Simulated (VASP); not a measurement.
These are SCAN meta-GGA, VASP's PBE PAW potentials (set 64) (plane waves; VASP) values and carry that method's errors.

Input for VASP

**INCAR**
```
! general
SYSTEM  = Yb
PREC    = Accurate
ENCUT   = 520
LREAL   = .False.
LASPH   = .True.

! electronic loop
EDIFF   = 1E-7
NELM    = 100
ALGO    = Normal
LMAXMIX = 6
LMIXTAU = .True.

! smearing
ISMEAR  = 0
SIGMA   = 0.05

! functional
METAGGA = SCAN

! ions
ISIF    = 2

! output
LWAVE   = .False.
LCHARG  = .False.
```

POSCAR:
```
Yb
1
    0.0000000000     2.5974431056     2.5974431056
    2.5974431056     0.0000000000     2.5974431056
    2.5974431056     2.5974431056     0.0000000000
Yb
1
Direct
  0.0000000000   0.0000000000   0.0000000000
```

**KPOINTS**
```
K-points
0
G
  9 9 9
0 0 0
```

POTCAR, in this order: Yb_2 (PBE.64 set). Program: vasp_std.

The resulting files:

OSZICAR:
```
       N       E                     dE             d eps       ncg     rms          rms(c)
DAV:   1    -0.457258071055E+02   -0.45726E+02   -0.45446E+03   568   0.927E+02
DAV:   2    -0.503002739616E+02   -0.45745E+01   -0.45563E+01   664   0.535E+01
DAV:   3    -0.503298848463E+02   -0.29611E-01   -0.29611E-01   808   0.513E+00
DAV:   4    -0.503299425699E+02   -0.57724E-04   -0.57723E-04   736   0.158E-01
DAV:   5    -0.503299427158E+02   -0.14596E-06   -0.14608E-06   760   0.586E-03    0.948E+00
DAV:   6    -0.504358645672E+02   -0.10592E+00   -0.65214E-01   560   0.765E+00    0.551E+00
DAV:   7    -0.505462814707E+02   -0.11042E+00   -0.17841E-01   560   0.437E+00    0.227E-01
DAV:   8    -0.504639906302E+02    0.82291E-01   -0.14350E-01   560   0.368E+00    0.121E-01
DAV:   9    -0.505678871578E+02   -0.10390E+00   -0.24511E-02   584   0.177E+00    0.226E-01
DAV:  10    -0.505138200747E+02    0.54067E-01   -0.31645E-02   560   0.215E+00    0.859E-02
DAV:  11    -0.505231712954E+02   -0.93512E-02   -0.40533E-02   560   0.276E+00    0.871E-02
DAV:  12    -0.505217056454E+02    0.14656E-02   -0.43232E-02   560   0.263E+00    0.853E-02
DAV:  13    -0.505206631093E+02    0.10425E-02   -0.10525E-03   640   0.297E-01    0.108E-01
DAV:  14    -0.505226370262E+02   -0.19739E-02   -0.57904E-03   560   0.818E-01    0.133E-01
DAV:  15    -0.505225899045E+02    0.47122E-04   -0.50855E-05   744   0.551E-02    0.128E-01
DAV:  16    -0.505215957371E+02    0.99417E-03   -0.18241E-03   560   0.350E-01    0.102E-01
DAV:  17    -0.505195685710E+02    0.20272E-02   -0.34642E-03   576   0.555E-01    0.713E-02
DAV:  18    -0.505190837061E+02    0.48486E-03   -0.23251E-04   640   0.240E-01    0.890E-02
DAV:  19    -0.505190376893E+02    0.46017E-04   -0.25772E-06   728   0.131E-02    0.884E-02
DAV:  20    -0.505192123860E+02   -0.17470E-03   -0.21106E-05   560   0.550E-02    0.785E-02
DAV:  21    -0.505195417184E+02   -0.32933E-03   -0.95522E-05   568   0.830E-02    0.745E-02
DAV:  22    -0.505202781384E+02   -0.73642E-03   -0.45537E-04   568   0.287E-01    0.595E-02
DAV:  23    -0.505211716484E+02   -0.89351E-03   -0.10465E-03   576   0.383E-01    0.460E-02
DAV:  24    -0.505221614784E+02   -0.98983E-03   -0.19097E-03   560   0.452E-01    0.231E-02
DAV:  25    -0.505224648219E+02   -0.30334E-03   -0.63770E-04   576   0.248E-01    0.398E-03
DAV:  26    -0.505224846697E+02   -0.19848E-04   -0.27076E-05   656   0.527E-02    0.417E-03
DAV:  27    -0.505225572338E+02   -0.72564E-04   -0.82658E-05   560   0.105E-01    0.235E-02
DAV:  28    -0.505225236399E+02    0.33594E-04   -0.23357E-04   560   0.145E-01    0.204E-03
DAV:  29    -0.505225499662E+02   -0.26326E-04   -0.13225E-04   560   0.103E-01    0.257E-02
DAV:  30    -0.505225173979E+02    0.32568E-04   -0.13922E-04   560   0.123E-01    0.690E-03
DAV:  31    -0.505225284810E+02   -0.11083E-04   -0.49994E-05   560   0.819E-02    0.955E-03
DAV:  32    -0.505225100638E+02    0.18417E-04   -0.17579E-05   560   0.577E-02    0.247E-03
DAV:  33    -0.505225137118E+02   -0.36480E-05   -0.62043E-06   560   0.334E-02    0.201E-03
DAV:  34    -0.505225085394E+02    0.51724E-05   -0.11855E-06   560   0.147E-02    0.671E-04
DAV:  35    -0.505225065143E+02    0.20250E-05   -0.31273E-07   576   0.752E-03    0.126E-03
DAV:  36    -0.505225057791E+02    0.73528E-06   -0.25646E-07   560   0.621E-03    0.106E-03
DAV:  37    -0.505225056440E+02    0.13508E-06   -0.10752E-07   560   0.472E-03    0.746E-04
DAV:  38    -0.505225058777E+02   -0.23371E-06   -0.38899E-08   336   0.273E-03    0.602E-04
DAV:  39    -0.505225067263E+02   -0.84864E-06   -0.51887E-08   304   0.245E-03    0.115E-04
DAV:  40    -0.505225065115E+02    0.21483E-06   -0.22741E-09   280   0.657E-04    0.299E-05
DAV:  41    -0.505225065344E+02   -0.22894E-07   -0.61996E-10   280   0.239E-04
   1 F= -.50522507E+02 E0= -.50522505E+02  d E =-.275993E-05
```

OUTCAR:
```
------------------------ aborting loop because EDIFF is reached ----------------------------------------
  FORCE on cell =-STRESS in cart. coord.  units (eV):
  Direction    XX          YY          ZZ          XY          YZ          ZX
  --------------------------------------------------------------------------------------
  Total        0.3092651      0.3092651      0.3092651      0.0000000      0.0000000     -0.0000000
  in kB       14.1375225     14.1375225     14.1375225      0.0000000      0.0000000     -0.0000000
  external PRESSURE =      14.1375225 kB  Pullay stress =       0.0000000 kB
  volume of cell :       35.05
      direct lattice vectors                 reciprocal lattice vectors
     0.000000000  2.597443106  2.597443106    -0.192496998  0.192496998  0.192496998
     2.597443106  0.000000000  2.597443106     0.192496998 -0.192496998  0.192496998
     2.597443106  2.597443106  0.000000000     0.192496998  0.192496998 -0.192496998
 POSITION                                       TOTAL-FORCE (eV/Angst)
 -----------------------------------------------------------------------------------
      0.00000      0.00000      0.00000        -0.000000      0.000000      0.000000
 -----------------------------------------------------------------------------------
    total drift:                               -0.000000     -0.000000     -0.000000
  FREE ENERGIE OF THE ION-ELECTRON SYSTEM (eV)
  ---------------------------------------------------
  free  energy   TOTEN  =       -50.5225065344 eV

  energy  without entropy=      -50.5225037745  energy(sigma->0) =      -50.52250515
```
(Selected blocks of OUTCAR.)

The 4f electrons are frozen in the core of the potential, so the 4f levels are missing from the bands. Yb is divalent here, with a filled 4f shell that carries no moment.

The crystal is elemental Yb in the fcc structure. This cell is one point of a volume scan, at 0.94 of the reference volume.
